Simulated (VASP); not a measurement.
Data:

```yaml
crystal:
  lattice:
    - [0.00000, 2.93838, 2.93838]
    - [2.93838, 0.00000, 2.93838]
    - [2.93838, 2.93838, 0.00000]
  atoms:
    - { symbol: La, position: [0.00000, 0.00000, 0.00000] }
    - { symbol: S, position: [0.50000, 0.50000, 0.50000] }
```

Method: PBE GGA, VASP's PBE PAW potentials (set 64) (plane waves; VASP 6.6.1). Run with 400 eV cut-off, 12×12×12 Γ-centred mesh, tetrahedra with Blöchl corrections, potentials La S.

Problem. Predict the energy per atom (σ→0).

Solution. 
```
Item                           Result
---------------------  --------------
energy per atom (σ→0)  -6.674 eV/atom
```

Only differences to runs with the same potentials and settings are physical.

The structure was generated: LaS was put into the rock salt type (Fm-3m), which need not be its known phase. It was relaxed first, which changed the volume by -34 %. The electron count is odd and the run is not spin-polarised, which forces a metal.
